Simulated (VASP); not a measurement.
OSZICAR of a VASP run on BAs (zinc blende):

OSZICAR:
```
       N       E                     dE             d eps       ncg     rms          rms(c)
DAV:   1     0.126336788493E+02    0.12634E+02   -0.37611E+03  2760   0.863E+02
DAV:   2    -0.114517332232E+02   -0.24085E+02   -0.23420E+02  4032   0.105E+02
DAV:   3    -0.118005740905E+02   -0.34884E+00   -0.34884E+00  3104   0.170E+01
DAV:   4    -0.118012206730E+02   -0.64658E-03   -0.64658E-03  4288   0.767E-01
DAV:   5    -0.118012209130E+02   -0.23999E-06   -0.23999E-06  3088   0.104E-02    0.456E+00
DAV:   6    -0.113179888122E+02    0.48323E+00   -0.16818E+00  2856   0.646E+00    0.226E+00
DAV:   7    -0.112728663568E+02    0.45122E-01   -0.15342E-01  3992   0.244E+00    0.933E-01
DAV:   8    -0.112665125860E+02    0.63538E-02   -0.21496E-02  2872   0.101E+00    0.109E-01
DAV:   9    -0.112668192390E+02   -0.30665E-03   -0.64137E-04  3736   0.196E-01    0.601E-02
DAV:  10    -0.112670138522E+02   -0.19461E-03   -0.31752E-04  3200   0.130E-01    0.162E-02
DAV:  11    -0.112670196655E+02   -0.58133E-05   -0.12209E-05  4336   0.268E-02    0.121E-02
DAV:  12    -0.112670195473E+02    0.11821E-06   -0.26990E-06  2792   0.117E-02
   1 F= -.11267020E+02 E0= -.11267018E+02  d E =-.112670E+02
       N       E                     dE             d eps       ncg     rms          rms(c)
DAV:   1    -0.113510277708E+02   -0.84008E-01   -0.12198E+01  2776   0.279E+01    0.686E-01
DAV:   2    -0.113673227645E+02   -0.16295E-01   -0.20636E-01  4232   0.382E+00    0.343E-01
DAV:   3    -0.113666321120E+02    0.69065E-03   -0.27737E-03  3024   0.367E-01    0.124E-01
DAV:   4    -0.113667008139E+02   -0.68702E-04   -0.46428E-04  3912   0.166E-01    0.270E-02
DAV:   5    -0.113667083571E+02   -0.75432E-05   -0.46890E-05  2824   0.531E-02    0.450E-03
DAV:   6    -0.113667090660E+02   -0.70892E-06   -0.24468E-06  3192   0.126E-02
   2 F= -.11366709E+02 E0= -.11366709E+02  d E =-.996895E-01
       N       E                     dE             d eps       ncg     rms          rms(c)
DAV:   1    -0.113890664032E+02   -0.22358E-01   -0.11593E+00  2784   0.856E+00    0.207E-01
DAV:   2    -0.113905297617E+02   -0.14634E-02   -0.18695E-02  4192   0.114E+00    0.103E-01
DAV:   3    -0.113904694589E+02    0.60303E-04   -0.26100E-04  3008   0.113E-01    0.351E-02
DAV:   4    -0.113904765127E+02   -0.70538E-05   -0.39550E-05  3960   0.488E-02    0.785E-03
DAV:   5    -0.113904771205E+02   -0.60788E-06   -0.48285E-06  2784   0.168E-02
   3 F= -.11390477E+02 E0= -.11390477E+02  d E =-.123458E+00
       N       E                     dE             d eps       ncg     rms          rms(c)
DAV:   1    -0.113919067612E+02   -0.14302E-02   -0.17019E-01  2784   0.329E+00    0.808E-02
DAV:   2    -0.113921330674E+02   -0.22631E-03   -0.28669E-03  4192   0.449E-01    0.399E-02
DAV:   3    -0.113921237046E+02    0.93628E-05   -0.38958E-05  3080   0.439E-02    0.136E-02
DAV:   4    -0.113921247318E+02   -0.10272E-05   -0.59832E-06  3808   0.190E-02    0.299E-03
DAV:   5    -0.113921248227E+02   -0.90930E-07   -0.74956E-07  1472   0.671E-03
   4 F= -.11392125E+02 E0= -.11392125E+02  d E =-.164770E-02
       N       E                     dE             d eps       ncg     rms          rms(c)
DAV:   1    -0.113923744733E+02   -0.24974E-03   -0.12565E-02  2784   0.895E-01    0.220E-02
DAV:   2    -0.113923912345E+02   -0.16761E-04   -0.21232E-04  4192   0.122E-01    0.109E-02
DAV:   3    -0.113923905172E+02    0.71733E-06   -0.28575E-06  3024   0.119E-02
   5 F= -.11392391E+02 E0= -.11392391E+02  d E =-.191340E-02
       N       E                     dE             d eps       ncg     rms          rms(c)
DAV:   1    -0.113924179227E+02   -0.26688E-04   -0.25375E-03  2776   0.401E-01    0.984E-03
DAV:   2    -0.113924211854E+02   -0.32626E-05   -0.41607E-05  4184   0.540E-02    0.490E-03
DAV:   3    -0.113924210509E+02    0.13445E-06   -0.58470E-07  2456   0.539E-03
   6 F= -.11392421E+02 E0= -.11392421E+02  d E =-.305337E-04
```

### Question
Which electronic solver shows in the log?

### Answer
It is blocked Davidson (ALGO = Normal, or the opening steps of other solvers). The INCAR had ALGO = Normal.

### Question
Can the final energy be trusted as converged?

### Answer
The calculation finished and met its thresholds. It stopped with EDIFF = 1E-6, NELM = 100, NSW = 40 and EDIFFG = -0.01 after 6 ionic steps (PBE GGA, plane waves, VASP's PBE PAW potentials (set 64)).

The compound is BAs in the zinc blende structure. In the starting cell atoms are displaced from their ideal sites. This run relaxes the ions in a fixed cell.
